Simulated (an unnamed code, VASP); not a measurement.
# Ru (0001): VASP beside the unnamed code

Wanted: the spread between two codes on one cell, functional and k mesh. The cell is taken from a series of runs on this material, whose earlier steps may have relaxed, scaled, displaced or heated it; both programs get it as it stands.

Main program and level: unnamed code; plane waves, with VASP 6.6.1 beside it; LDA, PBEsol and RPBE.

## (1) The structure

The cell holds 7 atoms: 7 Ru. Cell: a = 2.700 Å, b = 2.700 Å, c = 30.830 Å, α = 90.0°, β = 90.0°, γ = 60.0°. Vacuum lies along c.

## (2) VASP: single point, LDA

With cell and atoms fixed, the geometry can't cause a difference; cores, projectors, grids and the points listed under the comparison can.

Lines of VASP's logs that name or quote its potential files are left out.

The input, INCAR:

```
SYSTEM = Ru
PREC = Accurate
ENCUT = 400
EDIFF = 1E-06
NELM = 120
ISMEAR = -1
SIGMA = 0.1
LREAL = .FALSE.
ALGO = Normal
GGA = PW92
NBANDS = 60
LASPH = .TRUE.
LORBIT = 11
LWAVE = .FALSE.
LCHARG = .FALSE.
ISIF = 2
LDIPOL = .TRUE.
IDIPOL = 3
DIPOL = 0.5 0.5 0.5
LVHAR = .TRUE.
GGA_COMPAT = .FALSE.
NELMDL = -8
KPAR = 2
```

The input, POSCAR:

```
Ru
1.0
    2.7000000000      0.0000000000      0.0000000000
    1.3500000000      2.3382685902      0.0000000000
    0.0000000000      0.0000000000     30.8304000000
Ru
7
Direct
    0.0000000000      0.0000000000      0.2919196637
    0.6666666667      0.6666666667      0.3612797758
    0.0000000000      0.0000000000      0.4306398879
    0.6666666667      0.6666666667      0.5000000000
    0.0000000000      0.0000000000      0.5693601121
    0.6666666667      0.6666666667      0.6387202242
    0.0000000000      0.0000000000      0.7080803363
```

The input, KPOINTS:

```
Automatic mesh
0
Gamma
17 17 1
0 0 0
```

The projector-augmented-wave data sets are Ru_pv (LDA family, release 64).

Started as:

```bash
> mpirun -np 2 vasp_std
```

Numbers of over 12 decimals in the logs are rounded to 6 here.

Output:

```text
[banner, memory and clock lines left out]
running    2 mpi-ranks, on    1 nodes
 distrk:  each k-point on    1 cores,    2 groups
 distr:  one band on    1 cores,    1 groups

 POSCAR found type information on POSCAR Ru
 POSCAR found :  1 types and       7 ions
|                                                                             |
|               ----> ADVICE to this user running VASP <----                  |
|                                                                             |
|     You enforced a specific xc type in the INCAR file but a different       |
|     [... a line on the potential file left out ...]
|     I HOPE YOU KNOW WHAT YOU ARE DOING!                                     |
|                                                                             |

 LDA part: xc-table for (Slater(with rela. corr.)+PW92), standard interpolation
 POSCAR, INCAR and KPOINTS ok, starting setup
 FFT: planning ... GRIDC
 FFT: planning ... GRID_SOFT
 FFT: planning ... GRID
 WAVECAR not read
 entering main loop
       N       E                     dE             d eps       ncg     rms          rms(c)
DAV:   1     0.958152134956E+03    0.95815E+03   -0.55997E+04  5008   0.134E+03
DAV:   2    -0.443036347517E+02   -0.10025E+04   -0.96568E+03  4368   0.449E+02
DAV:   3    -0.762378368425E+02   -0.31934E+02   -0.30624E+02  5000   0.778E+01
DAV:   4    -0.773822663495E+02   -0.11444E+01   -0.11208E+01  4980   0.114E+01
DAV:   5    -0.774327549141E+02   -0.50489E-01   -0.50229E-01  5340   0.205E+00
DAV:   6    -0.774341897837E+02   -0.14349E-02   -0.14224E-02  5228   0.321E-01
DAV:   7    -0.774342787842E+02   -0.89001E-04   -0.87885E-04  5356   0.605E-02
DAV:   8    -0.774342842569E+02   -0.54727E-05   -0.54396E-05  4308   0.113E-02    0.326E+01
DAV:   9    -0.786619248982E+02   -0.12276E+01   -0.38133E+01  4680   0.357E+01    0.228E+01
DAV:  10    -0.164579863597E+03   -0.85918E+02   -0.32528E+02  5700   0.101E+02    0.775E+01
DAV:  11    -0.107836507015E+03    0.56743E+02   -0.62928E+01  4840   0.213E+01    0.478E+01
DAV:  12    -0.767277084149E+02    0.31109E+02   -0.28412E+01  4692   0.390E+01    0.204E+01
DAV:  13    -0.724268515447E+02    0.43009E+01   -0.25709E+01  5056   0.224E+01    0.749E+00
DAV:  14    -0.722515307360E+02    0.17532E+00   -0.28750E+00  4908   0.891E+00    0.521E+00
[...]
DAV:  26    -0.721948023782E+02   -0.26738E-04   -0.58677E-06  4060   0.140E-02    0.122E-02
DAV:  27    -0.721948528410E+02   -0.50463E-04   -0.85638E-06  3640   0.185E-02    0.111E-02
DAV:  28    -0.721948641787E+02   -0.11338E-04   -0.47759E-06  2908   0.110E-02    0.122E-02
DAV:  29    -0.721948677596E+02   -0.35808E-05   -0.12379E-06  2404   0.830E-03    0.446E-03
DAV:  30    -0.721948696369E+02   -0.18773E-05   -0.46509E-07  2240   0.427E-03    0.188E-03
DAV:  31    -0.721948710871E+02   -0.14502E-05   -0.38414E-07  2240   0.335E-03    0.103E-03
DAV:  32    -0.721948734368E+02   -0.23497E-05   -0.18429E-07  2228   0.155E-03    0.153E-03
DAV:  33    -0.721948741607E+02   -0.72396E-06   -0.65140E-08  2048   0.147E-03
   1 F= -.72194874E+02 E0= -.72070360E+02  d E =-.249029E+00
```

OUTCAR, selected parts (step 2):

```text
ion  position               nearest neighbor table
   1  0.000  0.000  0.292-   2 2.65   2 2.65   2 2.65
   2  0.667  0.667  0.361-   1 2.65   3 2.65   1 2.65   3 2.65   1 2.65   3 2.65
   3  0.000  0.000  0.431-   2 2.65   4 2.65   2 2.65   4 2.65   2 2.65   4 2.65
   4  0.667  0.667  0.500-   3 2.65   5 2.65   3 2.65   5 2.65   3 2.65   5 2.65
   5  0.000  0.000  0.569-   4 2.65   6 2.65   4 2.65   6 2.65   4 2.65   6 2.65
   6  0.667  0.667  0.639-   5 2.65   7 2.65   5 2.65   7 2.65   5 2.65   7 2.65
   7  0.000  0.000  0.708-   6 2.65   6 2.65   6 2.65

  LATTYP: Found a hexagonal cell.
 ALAT       =     2.7000000000
 C/A-ratio  =    11.4186666667

 Subroutine GETGRP returns: Found 12 space group operations
 (whereof 12 operations were pure point group operations)

The static configuration has the point symmetry D_3h.

 Found     33 irreducible k-points:

   k-points           NKPTS =     33   k-points in BZ     NKDIM =     33   number of bands    NBANDS=     60

   dimension x,y,z NGX =    18 NGY =   18 NGZ =  210
   dimension x,y,z NGXF=    36 NGYF=   36 NGZF=  420

   ENCUT  =  400.0 eV  29.40 Ry    5.42 a.u.   4.40  4.40 50.28*2*pi/ulx,y,z

   NELECT =      98.0000    total number of electrons

 k-points in reciprocal lattice and weights: Automatic mesh
   0.00000000  0.00000000  0.00000000       0.003
   0.05882353  0.00000000  0.00000000       0.021
   0.11764706  0.00000000  0.00000000       0.021
   0.17647059  0.00000000  0.00000000       0.021
   0.23529412  0.00000000  0.00000000       0.021
   0.29411765  0.00000000  0.00000000       0.021
   0.35294118  0.00000000  0.00000000       0.021
   0.41176471  0.00000000  0.00000000       0.021
   0.47058824  0.00000000  0.00000000       0.021
[...]
-0.41176471  0.29411765  0.00000000       0.021
  -0.35294118  0.29411765  0.00000000       0.021

 dipolmoment           0.000000      0.000000     -0.000000 electrons x Angstroem

 average (electrostatic) potential at core
       1 -76.3991       2 -76.8197       3 -76.7140       4 -76.7013       5 -76.7140
       6 -76.8197       7 -76.3991

 E-fermi :   3.4685

 k-point     1 :       0.0000    0.0000    0.0000
  band No.  band energies     occupation
    ...
     50       2.8699      1.99499
     51       2.8699      1.99499
     52       3.0247      1.97664
     53       3.5102      0.79453
     54       3.5102      0.79453
     55       4.0839      0.00424
     56       4.0839      0.00424
     57       4.1208      0.00293
     58       4.4760      0.00008
     59       4.4760      0.00008
    ...

 k-point     2 :       0.0588    0.0000    0.0000
  band No.  band energies     occupation
    ...
     51       2.8290      1.99667
     52       2.8313      1.99659
     53       3.4780      0.95267
     54       3.4909      0.88840
     55       3.5284      0.70936
     56       3.7268      0.14052
     57       4.0649      0.00513
     58       4.2502      0.00081
     59       4.4775      0.00008
     60       4.6610      0.00001

 k-point     3 :       0.1176    0.0000    0.0000
  band No.  band energies     occupation
    ...
     51       2.5551      1.99978
     52       2.7636      1.99826
     53       2.9418      1.98974
     54       3.2198      1.84645
     55       3.4053      1.30586
     56       3.8065      0.06588
     57       4.0161      0.00834
     58       4.4779      0.00008
     59       4.6139      0.00002
     60       4.7204      0.00001

  Total       -9.8682960     -9.8682960     -9.6127905      0.0000000      0.0000000      0.0000000
  in kB      -81.2298089    -81.2298089    -79.1266426      0.0000000      0.0000000      0.0000000
  external PRESSURE =     -80.5287535 kB  Pullay stress =       0.0000000 kB

  energy-cutoff  :      400.00
  volume of cell :      194.64
      direct lattice vectors                 reciprocal lattice vectors
     2.700000000  0.000000000  0.000000000     0.370370370 -0.213833433  0.000000000
     1.350000000  2.338268590  0.000000000     0.000000000  0.427666866  0.000000000
     0.000000000  0.000000000 30.830400000     0.000000000  0.000000000  0.032435518

 POSITION                                       TOTAL-FORCE (eV/Angst)
 -----------------------------------------------------------------------------------
      0.00000      0.00000      9.00000        -0.000000     -0.000000      1.214485
      2.70000      1.55885     11.13840         0.000000      0.000000     -0.673517
      0.00000      0.00000     13.27680        -0.000000      0.000000     -0.194280
      2.70000      1.55885     15.41520        -0.000000      0.000000      0.000000
      0.00000      0.00000     17.55360        -0.000000      0.000000      0.194280
      2.70000      1.55885     19.69200         0.000000     -0.000000      0.673517
      0.00000      0.00000     21.83040        -0.000000     -0.000000     -1.214485
 -----------------------------------------------------------------------------------
    total drift:                               -0.000000     -0.000000      0.000000

  FREE ENERGIE OF THE ION-ELECTRON SYSTEM (eV)
  ---------------------------------------------------
  free  energy   TOTEN  =       -72.1948741607 eV

  energy  without entropy=      -71.9458451365  energy(sigma->0) =      -72.07035965

 vacuum level on the upper side and lower side of the slab         8.890         8.890

 total charge
# of ion       s       p       d       tot
------------------------------------------
    1        0.391   6.219   5.932  12.541
    2        0.407   6.318   5.940  12.665
    3        0.409   6.321   5.956  12.686
    4        0.409   6.321   5.956  12.687
    5        0.409   6.321   5.956  12.686
    6        0.407   6.318   5.940  12.665
    7        0.391   6.219   5.932  12.541
--------------------------------------------------
tot          2.822  44.036  41.612  88.470

[... 3 further parts left out ...]
```

## (3) the unnamed code: single point, LDA

The unnamed code runs on its default PAW (the set named soft_2) files.

The same cell, functional (in two slightly different forms), mesh and smearing now go to the unnamed code, which takes its cutoff from its data sets.

The input, input.yaml:

```yaml
crystal:
  lattice:
    - [2.7, 0.0, 0.0]
    - [1.35, 2.3382685902, 0.0]
    - [0.0, 0.0, 30.8304]
  atoms:
    - { symbol: Ru, position: [0.0, 0.0, 0.2919196637] }
    - { symbol: Ru, position: [0.6666666667, 0.6666666667, 0.3612797758] }
    - { symbol: Ru, position: [0.0, 0.0, 0.4306398879] }
    - { symbol: Ru, position: [0.6666666667, 0.6666666667, 0.5] }
    - { symbol: Ru, position: [0.0, 0.0, 0.5693601121] }
    - { symbol: Ru, position: [0.6666666667, 0.6666666667, 0.6387202242] }
    - { symbol: Ru, position: [0.0, 0.0, 0.7080803363] }
kpoints:
  mp_grid: { grid: [17, 17, 1] }
hamiltonian:
  xc: lda
scf:
  occupations: { method: fermi_dirac, width: 0.1 }
  convergence: { dr2_threshold: 1.0e-09 }
efield:
  axis: 3
  dipole_correction: true
  ramp_position: 0.97
  ramp_width: 0.06
output:
  write_potential: true
  write_density: true
  volumetric_format: npy
```

Started as:

```bash
> dft run input.yaml --threads 4 --pin off --max-ram 6144MiB --backend cpu --events-out ev --progress --plain --runs-dir out
```

Output:

```text
Engine: dft, aarch64-unknown-linux-gnu
Pseudopotentials: kind: paw
Pseudopotential: Ru, paw, valence charge 16, recommended cutoff 420 eV (normal), Ru.paw
Functional definition: SPW92
  exchange = slater_x
  correlation = pw_c
Crystal: 7 atoms, lattice volume = 194.642 Å³
Basis set: ecut = 420 eV, 3841 PW (Γ)
Bands: 68, of which v1, the nominal top of the filled ones, is band 56 counted from 1 (55 counted from 0)
Symmetry: 6 space group operations
k-points: 33 of 289 (time reversal used)
Non-local potential: Ru, projectors of the file, l = 0: 3, l = 1: 2, l = 2: 2, l = 3: 1
PAW form: soft (Blöchl's): semilocal exchange-correlation on the pseudo side does not see the compensation charge
PAW frozen core: Ru, regenerated for the run's functional, and the local potential with it (the file was generated under x = pbe(κ = 0.804, μ = 0.219515), c = pbe(β = 0.066725))
PAW one-centre angular grid: Ru, 590 points (default); XC on 64 Gauss nodes
Initial density: superposition of atomic densities (neutral atoms: chi_scale 0, normalization atom), corrected by the library's trained network
Initial wavefunctions: pseudopotential atomic-orbital guess
Functional: x = slater, c = lda
SCF iter   1: F=—  HF=-40305.492340 eV  |F-HF|=—  |Δ(HF+E_count)|=         —  Δρ=1.38e-2  dr2=5.58e0  ethr=1.77e-3  p=0.000 e·Å  D=2.40e-13 V/Å  ΔV_dip=-0.00 eV  dr2_dipole=8.51e-7  V_vac-E_F(+/−)=4.90/4.90 eV  ⟨swp⟩=7.8  Hψ=9631  notcnv=0  defer=7
efield: sawtooth ramp at fractional position 0.9700 (set: `efield.ramp_position`, or a place that a band, a saddle search or an elastic batch's reference lends), width 0.0600; the density the first Hamiltonian is built on has a dipole p = 0.000 e·Å; the dipole correction subtracts the counter field D = 2.40e-13 V/Å, which shifts the + side's vacuum level by -0.00 eV against the − side's; the planar-averaged density in the ramp window peaks in size at 1.8e-6 e/Å³
preconditioner: auto → LDOS  [metal: Δε(μ)=0.020 eV  Ē_g=4.912 eV  σ=0.100 eV  W_gap=0.05  n_scr=24 (ndim 8)  ℏωp=19.9 eV  f_vac=0.474  D(μ)=7.64/eV (n_scr^D=26)  β→1.0]
SCF iter   2: F=—  HF=-40305.431718 eV  |F-HF|=—  |Δ(HF+E_count)|=   6.06e-2  Δρ=5.55e-3  dr2=6.76e-2  ethr=1.77e-3  p=0.000 e·Å  D=9.31e-6 V/Å  ΔV_dip=-0.00 eV  dr2_dipole=1.23e-6  V_vac-E_F(+/−)=5.32/5.32 eV  ⟨swp⟩=2.0  Hψ=2867  notcnv=0  defer=11
SCF iter   3: F=—  HF=-40305.418046 eV  |F-HF|=—  |Δ(HF+E_count)|=   1.37e-2  Δρ=2.61e-3  dr2=1.85e-2  ethr=6.03e-5  p=-0.000 e·Å  D=-1.34e-5 V/Å  ΔV_dip=0.00 eV  dr2_dipole=6.50e-8  V_vac-E_F(+/−)=5.38/5.37 eV  ⟨swp⟩=3.1  Hψ=5088  notcnv=0  defer=11
SCF iter   4: F=—  HF=-40305.414392 eV  |F-HF|=—  |Δ(HF+E_count)|=   3.65e-3  Δρ=3.42e-4  dr2=9.92e-4  ethr=1.65e-5  p=-0.000 e·Å  D=-3.86e-6 V/Å  ΔV_dip=0.00 eV  dr2_dipole=5.41e-11  V_vac-E_F(+/−)=5.39/5.39 eV  ⟨swp⟩=2.3  Hψ=3490  notcnv=0  defer=11
SCF iter   5: F=—  HF=-40305.414308 eV  |F-HF|=—  |Δ(HF+E_count)|=   8.39e-5  Δρ=1.13e-4  dr2=6.01e-5  ethr=8.86e-7  p=-0.000 e·Å  D=-1.97e-6 V/Å  ΔV_dip=0.00 eV  dr2_dipole=8.35e-11  V_vac-E_F(+/−)=5.40/5.40 eV  ⟨swp⟩=2.8  Hψ=4218  notcnv=0  defer=11
SCF iter   6: F=—  HF=-40305.414311 eV  |F-HF|=—  |Δ(HF+E_count)|=   2.27e-6  Δρ=7.13e-5  dr2=2.36e-5  ethr=5.37e-8  p=0.000 e·Å  D=2.09e-7 V/Å  ΔV_dip=-0.00 eV  dr2_dipole=8.75e-11  V_vac-E_F(+/−)=5.42/5.42 eV  ⟨swp⟩=2.8  Hψ=3978  notcnv=0  defer=11
SCF iter   7: F=—  HF=-40305.414308 eV  |F-HF|=—  |Δ(HF+E_count)|=   2.47e-6  Δρ=2.71e-5  dr2=1.52e-6  ethr=2.11e-8  p=0.000 e·Å  D=5.06e-7 V/Å  ΔV_dip=-0.00 eV  dr2_dipole=1.25e-10  V_vac-E_F(+/−)=5.42/5.42 eV  ⟨swp⟩=2.6  Hψ=3556  notcnv=0  defer=11
SCF iter   8: F=—  HF=-40305.414711 eV  |F-HF|=—  |Δ(HF+E_count)|=   4.03e-4  Δρ=8.56e-6  dr2=1.42e-7  ethr=1.36e-9  p=0.000 e·Å  D=2.45e-7 V/Å  ΔV_dip=-0.00 eV  dr2_dipole=3.69e-12  V_vac-E_F(+/−)=5.43/5.43 eV  ⟨swp⟩=3.2  Hψ=4965  notcnv=0  defer=8
SCF iter   9: F=—  HF=-40305.414711 eV  |F-HF|=—  |Δ(HF+E_count)|=   3.02e-7  Δρ=3.03e-6  dr2=2.10e-8  ethr=1.27e-10  p=0.000 e·Å  D=9.85e-8 V/Å  ΔV_dip=-0.00 eV  dr2_dipole=3.61e-12  V_vac-E_F(+/−)=5.43/5.43 eV  ⟨swp⟩=2.7  Hψ=4092  notcnv=0  defer=8
SCF iter  10: F=-40305.414711 eV  HF=-40305.414711 eV  |F-HF|=1.61e-9  |Δ(HF+E_count)|=   5.16e-8  Δρ=5.52e-7  dr2=6.38e-10  ethr=1.00e-12  p=0.000 e·Å  D=1.98e-8 V/Å  ΔV_dip=-0.00 eV  dr2_dipole=3.01e-12  V_vac-E_F(+/−)=5.43/5.43 eV  ⟨swp⟩=6.4  Hψ=8723  notcnv=0
SCF 1 converged in 10 iterations: F = -40305.414711 eV  dr2 = 6.38e-10
  greatest PAW one-centre occupation: 0.999 electrons in one spin orbital (limit 2), on the Ru atom at site 6 (counted from 0), in its partial waves of l = 0
WARN: The output density's exchange-correlation potential varies sharply where the density is thin. Do not read a vacuum level from v_tot or v_xc, or from such a field of the output density. On a cell that repeats whose density bears no net charge and no dipole along the vacuum's axis use v_es (v_loc + v_h of the components); under efield.dipole_correction with no amplitude use v_es + v_field, which holds any externa [...]
SCF converged after 10 iterations
Free energy (F): -40305.414711 eV
Harris-Foulkes:  -40305.414711 eV  (|F-HF|=1.61e-9)
Internal energy: -40305.166165 eV  (E = F + TS)
E sigma→0 (E₀):  -40305.290438 eV
Entropy (-TS):   -0.248546 eV (-35.507 meV/atom)
Fermi energy:    8.603317 eV
Dipole field:    D = -0.000002 V/Å  (p = -0.000003 e·Å, saw-weighted, corrected)
Work function:   Φ+ = 5.4277 eV   Φ− = 5.4276 eV
Levels:          The Fermi level and band energies are counted from a zero that moves with the ramp; work functions are not
--- Per-component energies (eV) ---
  E_band       = -2026.526565
  E_kinetic    = 3594.167133
  E_local      = -256378.818391  (includes V_loc(G=0)·N_el)
  E_nonlocal   = 2439.822187
  E_hartree    = 125779.171408
  E_xc         = -1322.517552
  E_vxc        = -1666.760318  (∫ρ·V_xc dr)
  E_paw        = -23389.234041  (= ΣΔE_a)
  E_vpaw       = -1573.279523  (= ΣTr[D̂ρ^β])
  E_aug_tail   = -0.001696  (compensation charges beyond the density's cutoff)
  E_efield     = 0.000000  (sawtooth field / dipole correction)
  E_vefield    = 0.000000  (∫n·V_field dr)
  E_ewald      = 108968.242993
  E_core_change = 4.001795  (= ΣΔE_core)
  E_smearing   = -0.248546  (= −TS)
  E_closure    = 0.000000  (closes the sum)
  Σ components = -40305.414711   (vs F -40305.414711, Δ=0.00e0)
--- Band table (eV; the first three rows and the last of 33) ---
  k-point 0: bands = [... 52 lower, 6.6828, 6.9159, 7.4611, 7.4611, 8.0068, 8.0068, 8.1430, 8.6469, ... 8 higher]
  k-point 1: bands = [... 52 lower, 6.7760, 6.9323, 7.3748, 7.4107, 7.8908, 7.9653, 7.9683, 8.6147, ... 8 higher]
  k-point 2: bands = [... 52 lower, 6.8448, 7.0448, 7.0471, 7.3568, 7.5399, 7.6886, 7.9006, 8.0734, ... 8 higher]
  k-point 32: bands = [... 52 lower, 7.4910, 8.0333, 8.8867, 9.2215, 9.2230, 9.5596, 9.7018, 9.7288, ... 8 higher]
```

It took 36 s on 4 threads of Arm Neoverse N1, shared host.

The column dr2 measures how far the density is from self-consistency, as an energy; F and HF (Harris–Foulkes) agree once it is small.

## (4) Differences

Known differences besides the potentials themselves: the data sets hold 112 valence electrons in the unnamed code (on its default PAW (the set named soft_2) files) and 98 in VASP; the cutoff is 420 eV in the unnamed code and 400 eV in VASP; VASP's log shows a relativistic correction to its local exchange, the unnamed code's none. Total energies have different zeros and are not compared.

The two programs side by side:

```csv
quantity,unnamed code,VASP,difference
"work function, lower of the two faces (eV)",5.43,5.42,+0.01
"work function, higher of the two faces (eV)",5.43,5.42,+0.01
```

Where the cell holds vacuum, a pressure given here is an average over it and none of the material.

[end of part 1 of 2]

[Lines on the potential files, build, host, timing and source positions are cut from VASP's logs without a mark.]

[Logs are printed without paths, hosts, clocks, repeated set-up lines and the standing remarks that a program may print on its own settings, such as how far it seeks lower states.]

[Hosts, paths, dates, database ids (printed as entryN), source tags and the programs' standing remarks are cut or masked in the printed files.]

[VASP runs that did not converge can be left out without a line of their own.]
